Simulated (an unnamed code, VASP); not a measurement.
# W2N: VASP beside the unnamed code, part 3 of 3

Aim: how closely do two programs agree when they are given the same cell, functional and k mesh? The cell is taken from a series of runs on this material, whose earlier steps may have relaxed, scaled, displaced or heated it; both programs get it as it stands.

VASP 6.6.1 and the unnamed code.

So far: The structure; VASP: zone-centre phonons, PBEsol.

## (3) the unnamed code: zone-centre phonons, PBEsol

Level of this step: the unnamed code beside VASP: Kohn-Sham DFT, plane waves, PBEsol (unnamed code).

The unnamed code runs on its default PAW (the set named soft_2) files.

The same cell, functional, mesh and smearing now go to the unnamed code, which takes its cutoff from its data sets.

Input file input.yaml:

```yaml
crystal:
  lattice:
    - [2.7565822388, 0.0, 0.0]
    - [0.0, 4.7963069179, 0.0]
    - [0.0, 0.0, 29.7441607826]
  atoms:
    - { symbol: "N", position: [0.5, 0.522697905, 0.335875408] }
    - { symbol: "N", position: [0.0, -0.022697905, 0.336525476] }
    - { symbol: W, position: [0.0, 0.3335637804, 0.3815969437] }
    - { symbol: W, position: [0.5, 0.8300831569, 0.3865082691] }
    - { symbol: W, position: [0.5, 0.1664362196, 0.2908039403] }
    - { symbol: W, position: [1.0, 0.6699168431, 0.2858926149] }
  periodic: [true, true, false]
kpoints:
  mp_grid: { grid: [14, 8, 1] }
hamiltonian:
  xc: pbesol
scf:
  occupations: { method: methfessel_paxton, width: 0.15 }
output:
  eigenvalues: true
phonons:
  method: dfpt
```

Command:

```console
$ dft run input.yaml --threads 8 --pin off --max-ram 14336MiB --backend cpu --events-out ev --progress --plain --runs-dir out
```

Numbers of over 12 decimals in the logs are rounded to 6 here.

The log of the run:

```text
Warning: crystal.symmetry: narrowed to the stabiliser of the run's FFT grids — unitary ops 4 → 2. A phonons.method: dfpt run fills in the rows of the dynamical matrix that it does not solve by its symmetry operations, which is exact only for operations that map its FFT grids onto themselves: filled in by any other, the frequencies could depend on the order in which like atoms are typed, or, by more than the grids' own error, on where the crystal sits among the grids' points. Excluded: 2 operations. The run can therefore solve more perturbations, solve them on more k-points, or both, and cost more. [rest of the remark cut]
Engine: dft, aarch64-unknown-linux-gnu
Pseudopotentials: kind: paw
Pseudopotential: N, paw, valence charge 5, recommended cutoff 420 eV (normal), N.paw
Pseudopotential: W, paw, valence charge 14, recommended cutoff 420 eV (normal), W.paw
Functional definition: PBEsol
  exchange = pbesol_x
  correlation = pbesol_c
Crystal: 6 atoms, lattice volume = 393.260 Å³
Basis set: ecut = 420 eV, 7695 PW (Γ), exchange–correlation on 40×72×400 points (8 copies of the dense FFT grid, shifted against one another)
Bands: 40, of which v1, the nominal top of the filled ones, is band 33 counted from 1 (32 counted from 0)
Symmetry: 4 space group operations
k-points: 40 of 112 (irreducible under 2 space group operations, time reversal used)
Non-local potential: N, projectors of the file, l = 0: 2, l = 1: 2, l = 2: 1
Non-local potential: W, projectors of the file, l = 0: 3, l = 1: 2, l = 2: 2, l = 3: 1
PAW form: soft (Blöchl's): semilocal exchange-correlation on the pseudo side does not see the compensation charge
PAW frozen core: N, regenerated for the run's functional, and the local potential with it (the file was generated under x = pbe(κ = 0.804, μ = 0.219515), c = pbe(β = 0.066725))
PAW frozen core: W, regenerated for the run's functional, and the local potential with it (the file was generated under x = pbe(κ = 0.804, μ = 0.219515), c = pbe(β = 0.066725))
PAW one-centre angular grid: N, 110 points (default); XC on 64 Gauss nodes
PAW one-centre angular grid: W, 590 points (default); XC on 64 Gauss nodes
Initial density: superposition of atomic densities (neutral atoms: chi_scale 0, normalization atom), corrected by the library's trained network
Initial wavefunctions: pseudopotential atomic-orbital guess
Functional: x = pbesol(κ = 0.804, μ = 0.123457), c = pbesol(β = 0.046)
SCF iter   1: F=—  HF=-41777.939339 eV  |F-HF|=—  |Δ(HF+E_count)|=         —  Δρ=1.21e-2  dr2=9.09e-1  ethr=1.77e-3  ⟨swp⟩=12.4  Hψ=11577  notcnv=0
preconditioner: auto → LDOS  [metal: Δε(μ)=0.040 eV  Ē_g=7.005 eV  σ=0.150 eV  W_gap=0.22  n_scr=48 (ndim 8)  ℏωp=10.9 eV  f_vac=0.747  D(μ)=2.94/eV (n_scr^D=10)  β→1.0]
SCF iter   2: F=—  HF=-41777.849202 eV  |F-HF|=—  |Δ(HF+E_count)|=   9.01e-2  S|Δr|=    0.00e0  Δρ=7.35e-3  dr2=2.93e-1  ethr=1.38e-3  ⟨swp⟩=3.1  Hψ=3447  notcnv=0  defer=49
SCF iter   3: F=—  HF=-41777.802364 eV  |F-HF|=—  |Δ(HF+E_count)|=   4.68e-2  S|Δr|=    0.00e0  Δρ=1.34e-3  dr2=1.91e-2  ethr=4.45e-4  ⟨swp⟩=3.3  Hψ=3192  notcnv=0  defer=49
SCF iter   4: F=—  HF=-41777.798856 eV  |F-HF|=—  |Δ(HF+E_count)|=   3.51e-3  S|Δr|=    0.00e0  Δρ=2.77e-4  dr2=7.41e-4  ethr=2.90e-5  ⟨swp⟩=3.7  Hψ=3517  notcnv=0  defer=47
SCF iter   5: F=—  HF=-41777.798940 eV  |F-HF|=—  |Δ(HF+E_count)|=   8.35e-5  S|Δr|=    0.00e0  Δρ=1.09e-4  dr2=1.35e-4  ethr=1.12e-6  ⟨swp⟩=3.4  Hψ=3689  notcnv=0  defer=47
SCF iter   6: F=—  HF=-41777.798936 eV  |F-HF|=—  |Δ(HF+E_count)|=   3.30e-6  S|Δr|=    0.00e0  Δρ=4.31e-5  dr2=1.19e-5  ethr=2.05e-7  ⟨swp⟩=3.6  Hψ=3701  notcnv=0  defer=47
SCF iter   7: F=—  HF=-41777.798938 eV  |F-HF|=—  |Δ(HF+E_count)|=   1.58e-6  S|Δr|=    0.00e0  Δρ=1.46e-5  dr2=1.14e-6  ethr=1.80e-8  ⟨swp⟩=3.7  Hψ=3739  notcnv=0  defer=47
SCF iter   8: F=—  HF=-41777.798723 eV  |F-HF|=—  |Δ(HF+E_count)|=   2.15e-4  S|Δr|=    0.00e0  Δρ=4.88e-6  dr2=1.45e-7  ethr=1.72e-9  ⟨swp⟩=3.9  Hψ=3962  notcnv=0  defer=46
SCF iter   9: F=—  HF=-41777.798724 eV  |F-HF|=—  |Δ(HF+E_count)|=   1.96e-7  S|Δr|=    0.00e0  Δρ=1.28e-6  dr2=1.16e-8  ethr=2.19e-10  ⟨swp⟩=3.9  Hψ=3916  notcnv=0  defer=46
SCF iter  10: F=—  HF=-41777.798724 eV  |F-HF|=—  |Δ(HF+E_count)|=   3.71e-8  S|Δr|=    0.00e0  Δρ=4.15e-7  dr2=7.90e-10  ethr=1.76e-11  ⟨swp⟩=3.9  Hψ=3594  notcnv=0  defer=46
SCF iter  11: F=—  HF=-41777.798724 eV  |F-HF|=—  |Δ(HF+E_count)|=   9.33e-9  S|Δr|=    0.00e0  Δρ=1.32e-7  dr2=1.07e-10  ethr=1.20e-12  ⟨swp⟩=4.3  Hψ=4106  notcnv=0  defer=46
SCF iter  12: F=—  HF=-41777.798724 eV  |F-HF|=—  |Δ(HF+E_count)|=  5.53e-10  S|Δr|=    0.00e0  Δρ=4.53e-8  dr2=1.29e-11  ethr=1.00e-12  ⟨swp⟩=22.8  Hψ=16292  notcnv=0
SCF iter  13: F=-41777.798724 eV  HF=-41777.798724 eV  |F-HF|=7.28e-12  |Δ(HF+E_count)|=  1.02e-10  S|Δr|=    0.00e0  Δρ=1.67e-8  dr2=1.57e-12  ethr=1.00e-12  ⟨swp⟩=11.1  Hψ=10886  notcnv=0
SCF 1 converged in 13 iterations: F = -41777.798724 eV  dr2 = 1.57e-12
  greatest PAW one-centre occupation: 1.000 electrons in one spin orbital (limit 2), on the W atom at site 5 (counted from 0), in its partial waves of l = 0
DFPT response loops at Γ: preconditioner auto → none (partly filled bands, converged f_vac=0.745); β = 0.50; Broyden in place of MSR1
SCF converged after 13 iterations
Stability not checked: this state was not tested for a lower state beside it, because cold or Methfessel-Paxton smearing, or corrected tetrahedra, fill the levels in a way that the test cannot read (fill_not_monotonic; see scf.lower_state_search)
Free energy (F): -41777.798724 eV
Harris-Foulkes:  -41777.798724 eV  (|F-HF|=7.28e-12)
Internal energy: -41777.802353 eV  (E = F + TS)
E sigma→0 (E₀):  -41777.799631 eV
Entropy (-TS):   0.003630 eV (0.605 meV/atom)
Fermi energy:    -5.466408 eV
Step filling:    the computed levels leave a gap of 0.0166 eV = 0.1 smearing widths at the electron count; against every level under it full and every level over it empty, smearing changes F+E_penalty+E_count by -0.109 meV and its σ→0 estimate by -1.017 meV
--- Per-component energies (eV) ---
  E_band       = -2074.186303
  E_kinetic    = 2064.390087
  E_local      = -176610.388627  (includes V_loc(G=0)·N_el)
  E_nonlocal   = 105.499383
  E_hartree    = 87007.760827
  E_xc         = -1176.117235
  E_vxc        = -1101.587682  (∫ρ·V_xc dr)
  E_paw        = -33989.785407  (= ΣΔE_a)
  E_vpaw       = -547.621020  (= ΣTr[D̂ρ^β])
  E_aug_tail   = -0.000038  (compensation charges beyond the density's cutoff)
  E_ewald      = 80819.895290
  E_core_change = 0.943366  (= ΣΔE_core)
  E_smearing   = 0.003630  (= −TS)
  E_closure    = 0.000000  (closes the sum)
  Σ components = -41777.798724   (vs F -41777.798724, Δ=0.00e0)
--- Band table (eV; the first three rows and the last of 40) ---
  k-point 0: bands = [... 29 lower, -6.5909, -6.5554, -6.4081, -6.1222, -5.4013, -4.9135, -4.5960, -4.1079, ... 3 higher]
  k-point 1: bands = [... 29 lower, -6.7567, -6.3515, -6.2578, -6.0873, -5.7227, -5.0180, -4.6723, -4.1398, ... 3 higher]
  k-point 2: bands = [... 29 lower, -6.5921, -6.4602, -6.3856, -5.9421, -5.8154, -5.1916, -4.7023, -4.2876, ... 3 higher]
  k-point 39: bands = [... 29 lower, -6.2204, -5.3653, -5.3653, -4.4992, -4.4992, -3.7452, -3.7452, -2.7947, ... 3 higher]
--- Phonons (Γ-DFPT): 18 representative perturbations + reference, on 40 of 112 k-points (Σ response iterations 83) ---
  ASR residual: 5.588e-5 → 0.000e0 eV/Å²; symmetrization residual: 8.754e-6 eV/Å²
  The last average, over the group as it would stand without the narrowing to the FFT grids, took up to 1.629e-5 eV/Å² of the zone centre's force constants
  ASR residual per site (eV/Å²): 2.09e-5 4.41e-5 5.59e-5 1.65e-5 4.66e-5 1.23e-5
  Γ frequencies (cm⁻¹): 0.00 0.00 0.00 84.69 92.87 96.75 136.64 141.97 153.50 161.02 194.26 204.90 341.22 360.31 399.32 521.62 594.92 616.71
  non-analytic LO–TO correction: not included (Born effective charges unavailable; polar crystals: no LO–TO splitting at Γ)
```

Run time: 3.5 min. Hardware: 8 threads of Arm Neoverse V2, shared host.

The column dr2 measures how far the density is from self-consistency, as an energy; F and HF (Harris–Foulkes) agree once it is small.

## (4) Comparison

Known differences besides the potentials themselves: the unnamed code cuts the interaction across the vacuum, VASP repeats the sheet without a dipole correction; the data sets hold 66 valence electrons in the unnamed code (on its default PAW (the set named soft_2) files) and 34 in VASP; the cutoff is 420 eV in the unnamed code and 600 eV in VASP; the unnamed code makes its cores anew for this functional, VASP keeps those of its PBE data sets. Total energies have different zeros and are not compared.

Both answers:

```
              quantity  unnamed  VASP  difference
 optical mode 1 (cm⁻¹)    84.7   85.8     -1.30 %
 optical mode 2 (cm⁻¹)    92.9   95.7     -2.95 %
 optical mode 3 (cm⁻¹)    96.8   97.6     -0.89 %
 optical mode 4 (cm⁻¹)   136.6  134.2     +1.85 %
 optical mode 5 (cm⁻¹)   142.0  140.6     +1.00 %
 optical mode 6 (cm⁻¹)   153.5  156.8     -2.09 %
 optical mode 7 (cm⁻¹)   161.0  162.6     -0.97 %
 optical mode 8 (cm⁻¹)   194.3  190.4     +2.02 %
 optical mode 9 (cm⁻¹)   204.9  200.6     +2.14 %
optical mode 10 (cm⁻¹)   341.2  356.9     -4.40 %
optical mode 11 (cm⁻¹)   360.3  375.3     -3.98 %
optical mode 12 (cm⁻¹)   399.3  413.5     -3.43 %
optical mode 13 (cm⁻¹)   521.6  538.7     -3.17 %
optical mode 14 (cm⁻¹)   594.9  610.3     -2.52 %
optical mode 15 (cm⁻¹)   616.7  635.7     -2.98 %
```

Modes are paired by rising frequency, not by their patterns, so a pair may set unlike modes beside each other; they are those without the splitting of longitudinal modes. Where the cell holds vacuum, a pressure given here is an average over it and none of the material.

## (5) Outcome

```yaml
r_m_s_difference_of_the_optical_zone_centre_modes_each_program_s_sorted_by_frequency_zone_centre_phonons_pbesol: 10 cm⁻¹
difference_in_optical_mode_10_zone_centre_phonons_pbesol: -4.4 %
```

In words: The r.m.s. difference of the optical zone-centre modes, each program's sorted by frequency is 10 cm⁻¹ (zone-centre phonons, PBEsol). The data sets hold unlike numbers of valence electrons (66 in the unnamed code and 34 in VASP), so part of the differences may come from the potentials. Among the rows given in per cent, the largest difference of the zone-centre phonons, PBEsol pair is in optical mode 10, -4.4 %. Such differences can come from data sets, numerical settings and the points named under the comparisons, not from the functional's error against experiment.

[Lines on the potential files, build, host, timing and source positions are cut from VASP's logs without a mark.]

[Logs are printed without paths, hosts, clocks, repeated set-up lines and the standing remarks that a program may print on its own settings, such as how far it seeks lower states.]

[Hosts, paths, dates, database ids (printed as entryN), source tags and the programs' standing remarks are cut or masked in the printed files.]

[VASP runs that did not converge can be left out without a line of their own.]
